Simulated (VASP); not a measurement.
Calculation: SCAN meta-GGA, VASP's PBE PAW potentials (set 64) (plane waves; VASP).

Input for VASP

### POSCAR
```
EuS
1.0
  0.0000000000   3.0466640000   2.9839220000
  2.9650210000   0.0000000000   2.9839220000
  2.9650210000   3.0466640000   0.0000000000
Eu S
1 1
Cartesian
  0.0000000000   0.0000000000   0.0000000000
  3.0600677132   3.0466640000   2.9839220000
```

**INCAR**
```
EDIFF = 1E-6   # SCF stop (eV)
PREC = Accurate
NELM = 100   # most electronic steps
ALGO = Normal   # blocked Davidson
LMIXTAU = .TRUE.
LWAVE = .FALSE.
ISIF = 2   # forces and stress, cell fixed
SIGMA = 0.05   # width (eV)
LCHARG = .FALSE.
ENCUT = 400
LMAXMIX = 6
METAGGA = SCAN
LREAL = .FALSE.
LASPH = .TRUE.   # aspherical one-centre terms
ISMEAR = 0
SYSTEM = EuS
```

File KPOINTS:
```
Automatic mesh
0
Gamma
7 7 7
0 0 0
```

POTCAR, in this order: Eu_2 S (PBE.64 set). Program: vasp_std.

Problem. What will the output report for the number of irreducible k-points (NKPTS), number of bands (NBANDS), largest plane-wave count, number of space-group operations, FFT grid (NGX, NGY, NGZ)?

Solution. 
```yaml
number of irreducible k-points (NKPTS): 64
number of bands (NBANDS): 11
largest_plane_wave_count: 998
number_of_space_group_operations: 4
FFT grid (NGX, NGY, NGZ): 28 × 28 × 28
```

The compound is EuS in the rock salt structure. The cell was not relaxed at this level, atoms are displaced from their ideal sites. The run is one of a series of settings (GGA removed, LMIXTAU = .TRUE., METAGGA = SCAN against the base run), some of them coarse on purpose. The 4f electrons are frozen in the core of the lanthanide potential, so 4f levels, which can set the real gap, and their magnetism are missing.
